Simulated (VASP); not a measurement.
# GeCH₃F: constrained RPA: how the levels kept from screening move one pair's Coulomb integrals

GeCH₃F, molecule in box, 6 atoms in the cell. PBE, constrained RPA for the effective Coulomb interaction; PAW potentials C_GW, Ge_d_GW, F_GW, H_GW (PBE set).

Room added around the molecule (Å): 8; Target states: HOMO and LUMO; Empty bands asked for: 355; Cutoff of the response function (eV): 80.

## Input

INCAR.step1:
```
SYSTEM = GeH3CF
ALGO     = Normal         ! electronic algorithm
EDIFF    = 1E-7           ! SCF threshold, eV
ENCUT    = 490            ! plane-wave cutoff, eV
GGA      = PE             ! functional
ISMEAR   = -1             ! smearing method
LASPH    = .TRUE.         ! aspherical terms in the spheres
LCHARG   = .FALSE.        ! write CHGCAR
LWAVE    = .TRUE.         ! write WAVECAR
NELM     = 150            ! most SCF steps
PREC     = Accurate       ! precision mode
SIGMA    = 0.02           ! smearing width, eV
```

INCAR.step2, as INCAR.step1 but for:
```
- NELM = 150
+ LOPTICS = .TRUE.
+ NBANDS = 369
+ NELM = 40
+ NELMIN = 12
```

INCAR.step3:
```
SYSTEM = GeH3CF
ALGO     = CRPA           ! electronic algorithm
ENCUT    = 490            ! plane-wave cutoff, eV
ENCUTGW  = 80             ! cutoff of the response function
GGA      = PE             ! functional
ISMEAR   = -1             ! smearing method
LASPH    = .TRUE.         ! aspherical terms in the spheres
LCHARG   = .FALSE.        ! write CHGCAR
LOCALIZED_BASIS= BLOCH        
LWAVE    = .FALSE.        ! write WAVECAR
NBANDS   = 372            ! bands
NTARGET_STATES= 14 15        
PREC     = Accurate       ! precision mode
PRECFOCK = Fast         
SIGMA    = 0.02           ! smearing width, eV
```

INCAR.step4, as INCAR.step3 but for:
```
+ NCRPA_BANDS = 14 15
```

INCAR.step5 to INCAR.step6 change the same tag again: NCRPA_BANDS = 13 14 15 16, 12 13 14 15 16 17.

KPOINTS:
```
k-points
0
Gamma
  1 1 1
```

POSCAR:
```
GeH3CF
1.0
   10.5100000000      0.0000000000      0.0000000000
    0.0000000000     11.4700000000      0.0000000000
    0.0000000000      0.0000000000      9.8000000000
C Ge F H
1 1 1 3
Direct
    0.4616127500      0.5569224100      0.5075408200
    0.6195575600      0.4959546700      0.5917653100
    0.5709657500      0.3485789000      0.5881326600
    0.4630019100      0.6514211000      0.4944285700
    0.3804424400      0.5325196200      0.5715408200
    0.4478353900      0.5150130800      0.4082346900
```

Commands (each step's output is kept before the next begins):
```
cat potpaw_PBE.64/C_GW/POTCAR potpaw_PBE.64/Ge_d_GW/POTCAR potpaw_PBE.64/F_GW/POTCAR potpaw_PBE.64/H_GW/POTCAR > POTCAR
cp INCAR.step1 INCAR
mpirun -np 4 vasp_std > vasp.out
cp INCAR.step2 INCAR
mpirun -np 4 vasp_std > vasp.out
cp INCAR.step3 INCAR
mpirun -np 4 vasp_std > vasp.out
rm WFULL*.tmp
cp INCAR.step4 INCAR
mpirun -np 4 vasp_std > vasp.out
rm WFULL*.tmp
cp INCAR.step5 INCAR
mpirun -np 4 vasp_std > vasp.out
rm WFULL*.tmp
cp INCAR.step6 INCAR
mpirun -np 4 vasp_std > vasp.out
```

## Result

- Smallest screened Coulomb mean in the table (eV): 7.13
- Largest (eV): 7.28

The same integrals with different levels kept from screening:

| Transitions left out of the screening | Number of target states | Screened Coulomb mean (eV) | Screened exchange between states (eV) | Bare exchange between states (eV) |
|---|---|---|---|---|
| nothing | 2 | 7.13 | 0.25 | 0.64 |
| HOMO and LUMO (bands 14 to 15) | 2 | 7.14 | 0.39 | 0.64 |
| HOMO-1 to LUMO+1 (bands 13 to 16) | 2 | 7.21 | 0.42 | 0.64 |
| HOMO-2 to LUMO+2 (bands 12 to 17) | 2 | 7.28 | 0.42 | 0.64 |

Target levels:

| Band | Energy (eV) | Occupation |
|---|---|---|
| 14 | -5.53 | 1.00 |
| 15 | -2.93 | 0.00 |

VASP 6.6.1 took 130 s on 4 cores (Intel Xeon 6975P-C (Granite Rapids)), a shared host.
